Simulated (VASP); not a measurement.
Method: r2SCAN meta-GGA, VASP's PBE PAW potentials (set 64) (plane waves; VASP).

Gaps are without spin-orbit coupling.

```
Item                                                   Value
---------------------------------------------  -------------
volume per atom                                12.51 Å³/atom
band gap (over mesh and band path)                   3.01 eV
smallest direct gap (over mesh and band path)        3.90 eV
```

Task: Which relaxed crystal gives these values?
A. LiMgBN2, I-4m2 (119)
B. InP, F-43m (216)
C. Li2S, Fm-3m (225)
D. CaHI, P4/nmm (129)

Result: A, LiMgBN2, I-4m2 (119)
